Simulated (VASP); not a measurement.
Wanted: the native input for a VASP 6.6.1 run.

```
Task                   : single point
Functional             : PBE
Potentials or basis    : VASP PAW PBE potentials, release 64 (Cu, Ru_pv)
Cutoff                 : 520 eV
k mesh                 : 4 × 4 × 4
Occupations            : gaussian, width 0.1 eV
Spin                   : no spin polarisation
Dipole correction      : no
Further INCAR settings : ALGO = Fast; EDIFF = 1e-06; NBANDS = 49
```

The structure of Cu6Ru lies in POSCAR:

```
Cu6Ru
1.0
   -3.1075272600      3.1075272600      3.1075272600
    3.1075272600     -3.1075272600      3.1075272600
    3.1075272600      3.1075272600     -3.1075272600
Cu Ru
6 1
Direct
    0.0000000000      0.2913928600      0.2913928600
    0.0000000000      0.7086071400      0.7086071400
    0.2913928600      0.0000000000      0.2913928600
    0.7086071400      0.0000000000      0.7086071400
    0.2913928600      0.2913928600      0.0000000000
    0.7086071400      0.7086071400      0.0000000000
    0.0000000000      0.0000000000      0.0000000000
```

The cell was built by a generator and needn't be a form met in nature.

The cell isn't the ideal one: species swapped into the RhF6 type (Im-3m, No. 229).

These files were run (other wordings do the same):

INCAR

```
PREC     = Accurate       # precision mode
ENCUT    = 520            # plane-wave cutoff, eV
EDIFF    = 1E-6           # SCF threshold, eV
ISMEAR   = 0              # smearing method
SIGMA    = 0.1            # smearing width, eV
LREAL    = F              # projectors in reciprocal space
LASPH    = T              # aspherical terms in the spheres
NELM     = 100            # most SCF steps
ALGO     = Fast           # electronic algorithm
ISIF     = 2              # what is computed and relaxed
LWAVE    = F              # write WAVECAR
LCHARG   = F              # write CHGCAR
GGA      = PE             # functional
NBANDS   = 49             # bands
```

KPOINTS

```
Automatic mesh
0
Gamma
  4 4 4
```

Potentials or basis: VASP PAW PBE potentials, release 64 (Cu, Ru_pv).

Launch:

```console
$ cat potpaw_PBE.64/Cu/POTCAR potpaw_PBE.64/Ru_pv/POTCAR > POTCAR
$ mpirun -np 1 vasp_std > vasp.out
```

It gave:

```yaml
Pressure: 85.6 GPa
Largest_force: 19.402 eV/Å
Band_gap_on_the_k_mesh: none (metal or under the smearing width)
```

Caveat: the pressure on the cell as given is tens of GPa; forces of over 1 eV/Å show positions far from the minimum, so gaps and moduli don't describe the material at rest.

It took 34 s on 1 thread of Intel(R) Xeon(R) 6975P-C (Granite Rapids), on a shared host, peak memory 0.25 GiB.
